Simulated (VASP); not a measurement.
Data:

```
CELL_PARAMETERS angstrom
      4.04335     0.00000     0.00000
     -2.02168     3.50165     0.00000
      0.00000     0.00000     3.89427
ATOMIC_POSITIONS crystal
  Er 0.00000 0.00000 0.00000
  Si 0.66667 0.33333 0.50000
  Si 0.33333 0.66667 0.50000
```

Method: r2SCAN meta-GGA, VASP's PBE PAW potentials (set 64) (plane waves; VASP 6.6.1). Settings: 400 eV cut-off, 10×10×9 Γ-centred mesh, tetrahedra with Blöchl corrections, potentials Er_3 Si.

The 4f electrons are frozen in the core of the lanthanide potential, so 4f levels, which can set the real gap, and their magnetism are missing.

**Question.** Tabulate the total density of states (states/eV per cell) against energy (eV; zero at the valence-band maximum or, without a gap, the Fermi level).

**Answer.** 
```csv
E (eV),DOS (states/eV)
-9.98,0.15
-9.46,0.02
-8.83,0.76
-8.31,0.64
-7.68,0.44
-7.16,0.36
-6.64,0.48
-6.01,0.62
-5.49,1.33
-4.97,1.55
-4.34,1.33
-3.82,1.20
-3.30,1.18
-2.67,1.60
-2.15,1.02
-1.52,0.98
-1.00,1.01
-0.48,1.12
0.14,1.59
0.67,1.00
1.29,1.51
1.81,1.56
2.34,1.67
2.96,2.08
3.48,1.43
```
Within 2 eV below the Fermi level the largest weight inside VASP's projection spheres is Er d, then Si p.

The structure comes from a computed database's ErSi2 entry (P6/mmm); how it stands against other phases isn't given here. It was relaxed first. The electron count is odd and the run is not spin-polarised, which forces a metal.
